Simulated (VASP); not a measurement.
Calculation: PBE GGA with D3 dispersion (Becke-Johnson damping), VASP's PBE PAW potentials (set 64) (plane waves; VASP).

Input for VASP

### INCAR
```
# general
SYSTEM  = MoS2 on Pd
PREC    = Normal
ENCUT   = 350
LREAL   = Auto
LASPH   = .TRUE.
SYMPREC = 1E-4

# electronic loop
EDIFF   = 1E-6
NELM    = 100
NELMIN  = 4
ALGO    = Normal
LMAXMIX = 4

# smearing
ISMEAR  = 1
SIGMA   = 0.1

# functional
GGA     = PE
IVDW    = 12

# output
LWAVE   = .FALSE.
LCHARG  = .FALSE.
LORBIT  = 11
LVHAR   = .TRUE.

# other
LDIPOL  = .TRUE.
IDIPOL  = 3
DIPOL   = 0.5 0.5 0.5
```

**POSCAR**
```
MoS2 on Pd
1
    5.4732800000     0.0000000000     0.0000000000
   -2.7366400000     4.7400000000     0.0000000000
    0.0000000000     0.0000000000    27.8110780000
Pd Mo S
16 3 6
Direct
  0.0000000000   0.0000000000   0.2758856721
  0.1671276259   0.3335812176   0.3581456947
  0.3339045280   0.1631787985   0.4396681996
  0.0000000000   0.0000000000   0.5217115931
  0.9999292863   0.4998982036   0.2755370302
  0.1664545917   0.8328723741   0.3581456947
  0.3333330000   0.6666670000   0.4394553400
  0.9997758496   0.5074822271   0.5221529898
  0.4999689174   0.0000707137   0.2755370302
  0.6666670000   0.3333330000   0.3580849571
  0.8368212015   0.1707267295   0.4396681996
  0.5077063776   0.0002241504   0.5221529898
  0.5001017964   0.5000310826   0.2755370302
  0.6664187824   0.8335454083   0.3581456947
  0.8292732705   0.6660954720   0.4396681996
  0.4925177729   0.4922936224   0.5221529898
  0.3336210969   0.0000831107   0.6592109785
  0.6664620138   0.6663789031   0.6592109785
  0.9999168893   0.3335379862   0.6592109785
  0.3335092511   0.3334881842   0.7154196548
  0.3343573292   0.3343465713   0.6022825983
  0.6665118158   0.0000210670   0.7154196548
  0.6656534287   0.0000107579   0.6022825983
  0.9999789330   0.6664907489   0.7154196548
  0.9999892421   0.6656426708   0.6022825983
```

KPOINTS:
```
Automatic mesh
0
Gamma
5 5 1
0 0 0
```

POTCAR, in this order: Pd Mo S (PBE.64 set). Program: vasp_std. Read from the step before: WAVECAR.

What VASP printed:

File OSZICAR:
```
       N       E                     dE             d eps       ncg     rms          rms(c)
DAV:   1    -0.145375622945E+03   -0.14538E+03   -0.11485E-01  2136   0.120E+00    0.174E+00
DAV:   2    -0.152585449604E+03   -0.72098E+01   -0.18078E+01  2112   0.229E+01    0.190E+01
DAV:   3    -0.145371935678E+03    0.72135E+01   -0.10003E+01  2192   0.192E+01    0.352E+00
DAV:   4    -0.145345078737E+03    0.26857E-01   -0.57860E-01  1520   0.212E+00    0.893E-01
DAV:   5    -0.145347610233E+03   -0.25315E-02   -0.39967E-02  1520   0.828E-01    0.660E-01
DAV:   6    -0.145345403585E+03    0.22066E-02   -0.13019E-02  1536   0.515E-01    0.291E-01
DAV:   7    -0.145345618368E+03   -0.21478E-03   -0.23681E-03  1512   0.228E-01    0.227E-01
DAV:   8    -0.145345170597E+03    0.44777E-03   -0.17836E-03  1584   0.186E-01    0.381E-02
DAV:   9    -0.145345254420E+03   -0.83823E-04   -0.21742E-04  1504   0.580E-02    0.437E-02
DAV:  10    -0.145345260854E+03   -0.64343E-05   -0.59387E-05  1456   0.366E-02    0.504E-02
DAV:  11    -0.145345255151E+03    0.57034E-05   -0.77240E-06  1312   0.110E-02    0.433E-02
DAV:  12    -0.145345247081E+03    0.80691E-05   -0.11722E-05   856   0.136E-02    0.264E-02
DAV:  13    -0.145345246893E+03    0.18816E-06   -0.28773E-05  1224   0.183E-02    0.746E-03
DAV:  14    -0.145345248457E+03   -0.15639E-05   -0.25575E-06   808   0.847E-03    0.537E-03
DAV:  15    -0.145345248591E+03   -0.13391E-06   -0.64767E-07   736   0.395E-03
   1 F= -.15823286E+03 E0= -.15822540E+03  d E =-.223835E-01
```

**OUTCAR**
```
------------------------ aborting loop because EDIFF is reached ----------------------------------------
 Edisp (eV)  -12.88761
  FORCE on cell =-STRESS in cart. coord.  units (eV):
  Direction    XX          YY          ZZ          XY          YZ          ZX
  --------------------------------------------------------------------------------------
  Total      -5.99019    -5.99019    -1.94518     0.00000     0.00000     0.00000
  in kB     -13.30170   -13.30170    -4.31944     0.00001     0.00000     0.00000
  external pressure =      -10.31 kB  Pullay stress =        0.00 kB
  volume of cell :      721.51
      direct lattice vectors                 reciprocal lattice vectors
     5.473280000  0.000000000  0.000000000     0.182705800  0.105485232  0.000000000
    -2.736640000  4.740000000  0.000000000     0.000000000  0.210970464  0.000000000
     0.000000000  0.000000000 27.811078000     0.000000000  0.000000000  0.035956895
 POSITION                                       TOTAL-FORCE (eV/Angst)
 -----------------------------------------------------------------------------------
      0.00000      0.00000      7.67268         0.000000      0.000000     -0.009528
      0.00184      1.58117      9.96042        -0.003093     -0.001049     -0.011946
      1.38099      0.77347     12.22765        -0.006806      0.000317      0.005928
      0.00000      0.00000     14.50936         0.000000      0.000000      0.017334
      4.10485      2.36952      7.66298        -0.002070     -0.003919     -0.000565
     -1.36822      3.94782      9.96042         0.000638      0.003203     -0.011946
     -0.00000      3.16000     12.22173         0.000000      0.000000     -0.016855
      4.08326      2.40547     14.52164         0.000383     -0.000510     -0.007446
      2.73628      0.00034      7.66298        -0.002359      0.003752     -0.000565
      2.73664      1.58000      9.95873         0.000000      0.000000      0.011359
      4.11294      0.80924     12.22765         0.003129     -0.006053      0.005928
      2.77821      0.00106     14.52164        -0.000634     -0.000077     -0.007446
      1.36879      2.37015      7.66298         0.004429      0.000167     -0.000565
      1.36638      3.95101      9.96042         0.002455     -0.002155     -0.011946
      2.71598      3.15729     12.22765         0.003678      0.005736      0.005928
      1.34846      2.33347     14.52164         0.000250      0.000587     -0.007446
      1.82577      0.00039     18.33337        -0.019387     -0.003957      0.002931
      1.82409      3.15864     18.33337         0.006267      0.018768      0.002931
      4.56005      1.58097     18.33337         0.013120     -0.014811      0.002931
      0.91275      1.58073     19.89659        -0.003791     -0.002471      0.003870
      0.91505      1.58480     16.75013        -0.001747      0.000055      0.006458
      3.64795      0.00010     19.89659         0.004035     -0.002047      0.003870
      3.64328      0.00005     16.75013         0.000825     -0.001540      0.006458
      3.64922      3.15917     19.89659        -0.000245      0.004518      0.003870
      3.65160      3.15515     16.75013         0.000921      0.001485      0.006458
 -----------------------------------------------------------------------------------
    total drift:                                0.000024      0.000018     -0.059534
  FREE ENERGIE OF THE ION-ELECTRON SYSTEM (eV)
  ---------------------------------------------------
  free  energy   TOTEN  =      -158.2328595283 eV

  energy  without entropy=     -158.2104760303  energy(sigma->0) =     -158.22539836

 total charge

# of ion       s       p       d       tot
------------------------------------------
    1        0.471   0.352   8.490   9.313
    2        0.480   0.469   8.472   9.421
    3        0.487   0.471   8.475   9.434
    4        0.444   0.397   8.565   9.406
    5        0.472   0.349   8.491   9.311
    6        0.480   0.469   8.472   9.421
    7        0.489   0.470   8.481   9.439
    8        0.471   0.461   8.540   9.471
    9        0.472   0.349   8.491   9.311
   10        0.480   0.470   8.467   9.417
   11        0.487   0.471   8.475   9.434
   12        0.471   0.461   8.540   9.471
   13        0.472   0.349   8.491   9.311
   14        0.480   0.469   8.472   9.421
   15        0.487   0.471   8.475   9.434
   16        0.471   0.461   8.540   9.471
   17        0.415   0.597   4.442   5.455
   18        0.415   0.597   4.442   5.455
   19        0.415   0.597   4.442   5.455
   20        1.364   2.334   0.000   3.698
   21        1.353   2.323   0.000   3.677
   22        1.364   2.334   0.000   3.698
   23        1.353   2.323   0.000   3.677
   24        1.364   2.334   0.000   3.698
   25        1.353   2.323   0.000   3.677
--------------------------------------------------
tot         17.008  22.703 149.262 188.973
```
(Selected blocks of OUTCAR.)

The cell is a stack of two materials on one in-plane lattice.
